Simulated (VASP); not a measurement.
Method: PBE GGA, VASP's PBE PAW potentials (set 64) (plane waves; VASP).

The input files of a VASP run:

### INCAR
```
# general
SYSTEM  = AlIn3As4
PREC    = Accurate
ENCUT   = 400
LREAL   = .False.
LASPH   = .True.

# electronic loop
EDIFF   = 1E-6
NELM    = 100
ALGO    = Normal
LMAXMIX = 4

# smearing
ISMEAR  = 0
SIGMA   = 0.05

# functional
GGA     = PE

# output
LWAVE   = .False.
LCHARG  = .True.
```

### POSCAR
```
AlIn3As4
6.0662710
  1.0000000100   0.0000000000   0.0000000000
  0.0000000000   1.0000000100   0.0000000000
  0.0000000000   0.0000000000   1.0000000100
In As Al
3 4 1
Direct
  0.0000000000   0.0000000000   0.0000000000
  0.5000000000   0.5000000000   0.0000000000
  0.5000000000   0.0000000000   0.5000000000
  0.2389624674   0.2610375326   0.2610375326
  0.7610375326   0.7389624674   0.2610375326
  0.7610375326   0.2610375326   0.7389624674
  0.2389624674   0.7389624674   0.7389624674
  0.0000000000   0.5000000000   0.5000000000
```

### KPOINTS
```
Automatic mesh
0
Gamma
4 4 4
0 0 0
```

POTCAR, in this order: In_d As Al (PBE.64 set). Program: vasp_std.

The run wrote:

OSZICAR:
```
       N       E                     dE             d eps       ncg     rms          rms(c)
DAV:   1     0.492303812173E+03    0.49230E+03   -0.23360E+04   740   0.144E+03
DAV:   2     0.302978817440E+02   -0.46201E+03   -0.44975E+03   758   0.378E+02
DAV:   3    -0.304428671559E+02   -0.60741E+02   -0.59142E+02   901   0.157E+02
DAV:   4    -0.333633073477E+02   -0.29204E+01   -0.29070E+01   907   0.356E+01
DAV:   5    -0.334799421052E+02   -0.11663E+00   -0.11660E+00  1148   0.667E+00    0.802E+00
DAV:   6    -0.325094950999E+02    0.97045E+00   -0.21223E+00  1006   0.152E+01    0.454E+00
DAV:   7    -0.324408376393E+02    0.68657E-01   -0.96000E-01  1106   0.454E+00    0.137E+00
DAV:   8    -0.324387357331E+02    0.21019E-02   -0.96810E-02  1046   0.290E+00    0.683E-01
DAV:   9    -0.324412525340E+02   -0.25168E-02   -0.14902E-02  1081   0.136E+00    0.217E-01
DAV:  10    -0.324415660461E+02   -0.31351E-03   -0.30965E-03  1105   0.577E-01    0.951E-02
DAV:  11    -0.324418430503E+02   -0.27700E-03   -0.73081E-04   842   0.119E-01    0.670E-02
DAV:  12    -0.324418407891E+02    0.22612E-05   -0.35098E-05  1128   0.401E-02    0.155E-02
DAV:  13    -0.324418436082E+02   -0.28191E-05   -0.88932E-06   809   0.131E-02    0.490E-03
DAV:  14    -0.324418439008E+02   -0.29255E-06   -0.96886E-07   574   0.580E-03
   1 F= -.32441844E+02 E0= -.32441178E+02  d E =-.133251E-02
```

OUTCAR:
```
------------------------ aborting loop because EDIFF is reached ----------------------------------------
  FORCE on cell =-STRESS in cart. coord.  units (eV):
  Direction    XX          YY          ZZ          XY          YZ          ZX
  --------------------------------------------------------------------------------------
  Total        0.0516146      0.0516146      0.0516146     -0.0000000      0.0000000      0.0000000
  in kB        0.3704395      0.3704395      0.3704395     -0.0000000      0.0000000      0.0000000
  external PRESSURE =       0.3704395 kB  Pullay stress =       0.0000000 kB
  volume of cell :      223.24
      direct lattice vectors                 reciprocal lattice vectors
     6.066271060  0.000000000  0.000000000     0.164845914  0.000000000  0.000000000
     0.000000000  6.066271060  0.000000000     0.000000000  0.164845914  0.000000000
     0.000000000  0.000000000  6.066271060     0.000000000  0.000000000  0.164845914
 POSITION                                       TOTAL-FORCE (eV/Angst)
 -----------------------------------------------------------------------------------
      0.00000      0.00000      0.00000         0.000000      0.000000      0.000000
      3.03314      3.03314      0.00000         0.000000      0.000000      0.000000
      3.03314      0.00000      3.03314         0.000000      0.000000      0.000000
      1.44961      1.58352      1.58352        -0.000904      0.000904      0.000904
      4.61666      4.48275      1.58352         0.000904     -0.000904      0.000904
      4.61666      1.58352      4.48275         0.000904      0.000904     -0.000904
      1.44961      4.48275      4.48275        -0.000904     -0.000904     -0.000904
      0.00000      3.03314      3.03314         0.000000      0.000000      0.000000
 -----------------------------------------------------------------------------------
    total drift:                               -0.000000     -0.000000      0.000000
  FREE ENERGIE OF THE ION-ELECTRON SYSTEM (eV)
  ---------------------------------------------------
  free  energy   TOTEN  =       -32.4418439008 eV

  energy  without entropy=      -32.4405113907  energy(sigma->0) =      -32.44117765
```
(Selected blocks of OUTCAR.)

OUTCAR:
```
 val. band max:        3.8255926912   @ k =   0.0000   0.0000   0.0000

 cond. band min:       4.8151810618   @ k =   0.5000   0.5000   0.5000


 Fermi energy:         3.8317218473

 k-point     1 :       0.0000    0.0000    0.0000
  band No.  band energies     occupation
      1     -10.4690      2.00000
      2     -10.4690      2.00000
      3     -10.4690      2.00000
      4     -10.3335      2.00000
      5     -10.3335      2.00000
      6     -10.3335      2.00000
      7     -10.3026      2.00000
      8     -10.2915      2.00000
      9     -10.2915      2.00000
     10     -10.2915      2.00000
     11     -10.2653      2.00000
     12     -10.2653      2.00000
     13     -10.2576      2.00000
     14     -10.2576      2.00000
     15     -10.2220      2.00000
     16      -7.6719      2.00000
     17      -5.8936      2.00000
     18      -5.8936      2.00000
     19      -5.8936      2.00000
     20      -1.6981      2.00000
     21      -1.6502      2.00000
     22      -1.6502      2.00000
     23       1.6145      2.00000
     24       1.6145      2.00000
     25       1.6145      2.00000
     26       1.8288      2.00000
     27       1.8288      2.00000
     28       1.8288      2.00000
     29       3.8006      1.62079
     30       3.8006      1.62079
     31       3.8006      1.62079
     32       3.8256      1.13763
     33       5.5241      0.00000
     34       5.5241      0.00000
     35       5.5241      0.00000
     36       5.6202      0.00000
     37       5.6202      0.00000

 k-point     2 :       0.2500    0.0000    0.0000
  band No.  band energies     occupation
      1     -10.4612      2.00000
      2     -10.4612      2.00000
      3     -10.4584      2.00000
      4     -10.3496      2.00000
      5     -10.3324      2.00000
      6     -10.3324      2.00000
      7     -10.3034      2.00000
      8     -10.3034      2.00000
      9     -10.2969      2.00000
     10     -10.2924      2.00000
     11     -10.2674      2.00000
...
```

The printed "val. band max" and "cond. band min" don't bound the gap here. The 62 electrons would fill bands 1 to 31, but at Γ band 32 (3.8256 eV) lies so close above band 31 (3.8006 eV) that the smearing partly fills it, and VASP counts it as a valence band. PBE thus nearly closes the gap at Γ.

Unless said otherwise, spin-orbit coupling is left out, though it shifts the bands of the heavy elements here.

The structure was generated: AlIn3As4 was put into an ordered model structure (P-43m), which need not be its known phase. It was relaxed first, which changed the volume by +5 %.
